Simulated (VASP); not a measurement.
These are vdW-DF-cx, VASP's PBE PAW potentials (set 64) (plane waves; VASP 6.6.1) values and carry that method's errors.

VASP ran on this input.

**POSCAR**
```
Na2S
1
    0.0000000000     3.2094574388     3.2094574388
    3.2094574388     0.0000000000     3.2094574388
    3.2094574388     3.2094574388     0.0000000000
Na S
2 1
Direct
  0.2500000000   0.2500000000   0.2500000000
  0.7500000000   0.7500000000   0.7500000000
  0.0000000000   0.0000000000   0.0000000000
```

File KPOINTS:
```
Automatic mesh
0
Gamma
6 6 6
0 0 0
```

INCAR:
```
SYSTEM=Na2S
PREC=Accurate; ENCUT=520; LREAL=.FALSE.
LASPH=.TRUE.
EDIFF=1E-7; NELM=100; ALGO=Normal
ISMEAR=0; SIGMA=0.05
GGA=CX; LUSE_VDW=.TRUE.; AGGAC=0.0
ISIF=2
LWAVE=.FALSE.; LCHARG=.FALSE.
```

POTCAR, in this order: Na_pv S (PBE.64 set). Program: vasp_std.

Output of the run:

File OUTCAR:
```
 ion  position               nearest neighbor table
   1  0.250  0.250  0.250-   3 2.78   3 2.78   3 2.78   3 2.78
   2  0.750  0.750  0.750-   3 2.78   3 2.78   3 2.78   3 2.78
   3  0.000  0.000  0.000-   2 2.78   2 2.78   1 2.78   2 2.78   1 2.78   1 2.78   2 2.78   1 2.78
  LATTYP: Found a face centered cubic cell.
 ALAT       =     6.4189148776
 Subroutine PRICEL returns:
 Original cell was already a primitive cell.
 Subroutine GETGRP returns: Found 48 space group operations
The static configuration has the point symmetry O_h .
The dynamic configuration has the point symmetry O_h .
 Subroutine INISYM returns: Found 48 space group operations
 Subroutine IBZKPT returns following result:
 Found     16 irreducible k-points:

 Following reciprocal coordinates:
            Coordinates               Weight
  0.000000  0.000000  0.000000      1.000000
  0.166667  0.000000  0.000000      8.000000
  0.333333  0.000000  0.000000      8.000000
  0.500000  0.000000  0.000000      4.000000
  0.166667  0.166667  0.000000      6.000000
  0.333333  0.166667  0.000000     24.000000
  0.500000  0.166667  0.000000     24.000000
 -0.333333  0.166667  0.000000     24.000000
...
```

**OSZICAR**
```
       N       E                     dE             d eps       ncg     rms          rms(c)
DAV:   1     0.150859489083E+03    0.15086E+03   -0.10651E+04   448   0.151E+03
DAV:   2     0.780923921201E+01   -0.14305E+03   -0.14098E+03   466   0.365E+02
DAV:   3    -0.468253531455E+01   -0.12492E+02   -0.12409E+02   562   0.104E+02
DAV:   4    -0.494262975999E+01   -0.26009E+00   -0.25996E+00   538   0.152E+01
DAV:   5    -0.494754315059E+01   -0.49134E-02   -0.49132E-02   576   0.227E+00    0.373E+00
DAV:   6    -0.419383218750E+01    0.75371E+00   -0.16450E+00   532   0.674E+00    0.314E+00
DAV:   7    -0.414307849579E+01    0.50754E-01   -0.24490E-01   502   0.285E+00    0.199E+00
DAV:   8    -0.415114117897E+01   -0.80627E-02   -0.17605E-02   460   0.154E+00    0.452E-01
DAV:   9    -0.415160707795E+01   -0.46590E-03   -0.15549E-03   580   0.369E-01    0.208E-01
DAV:  10    -0.415283781401E+01   -0.12307E-02   -0.14383E-03   448   0.259E-01    0.567E-02
DAV:  11    -0.415287633173E+01   -0.38518E-04   -0.83994E-05   484   0.111E-01    0.356E-02
DAV:  12    -0.415288552739E+01   -0.91957E-05   -0.30808E-05   448   0.370E-02    0.273E-02
DAV:  13    -0.415288496280E+01    0.56459E-06   -0.40476E-06   508   0.100E-02    0.308E-03
DAV:  14    -0.415288513535E+01   -0.17255E-06   -0.41819E-07   448   0.346E-03    0.237E-03
DAV:  15    -0.415288518136E+01   -0.46007E-07   -0.45403E-08   404   0.108E-03
   1 F= -.41528852E+01 E0= -.41528852E+01  d E =-.146869E-19
```

File OUTCAR:
```
------------------------ aborting loop because EDIFF is reached ----------------------------------------
  FORCE on cell =-STRESS in cart. coord.  units (eV):
  Direction    XX          YY          ZZ          XY          YZ          ZX
  --------------------------------------------------------------------------------------
  Total        0.8756262      0.8756262      0.8756262      0.0000000      0.0000000      0.0000000
  in kB       21.2180003     21.2180003     21.2180003      0.0000000      0.0000000      0.0000000
  external PRESSURE =      21.2180003 kB  Pullay stress =       0.0000000 kB
  volume of cell :       66.12
      direct lattice vectors                 reciprocal lattice vectors
     0.000000000  3.209457439  3.209457439    -0.155789572  0.155789572  0.155789572
     3.209457439  0.000000000  3.209457439     0.155789572 -0.155789572  0.155789572
     3.209457439  3.209457439  0.000000000     0.155789572  0.155789572 -0.155789572
 POSITION                                       TOTAL-FORCE (eV/Angst)
 -----------------------------------------------------------------------------------
      1.60473      1.60473      1.60473        -0.000000     -0.000000      0.000000
      4.81419      4.81419      4.81419         0.000000      0.000000     -0.000000
      0.00000      0.00000      0.00000         0.000000     -0.000000     -0.000000
 -----------------------------------------------------------------------------------
    total drift:                                0.000000      0.000000      0.000000
  FREE ENERGIE OF THE ION-ELECTRON SYSTEM (eV)
  ---------------------------------------------------
  free  energy   TOTEN  =        -4.1528851814 eV

  energy  without entropy=       -4.1528851814  energy(sigma->0) =       -4.15288518
```
(Selected blocks of OUTCAR.)

The compound is Na2S in the antifluorite structure. This cell is one point of a volume scan, at 0.94 of the reference volume.
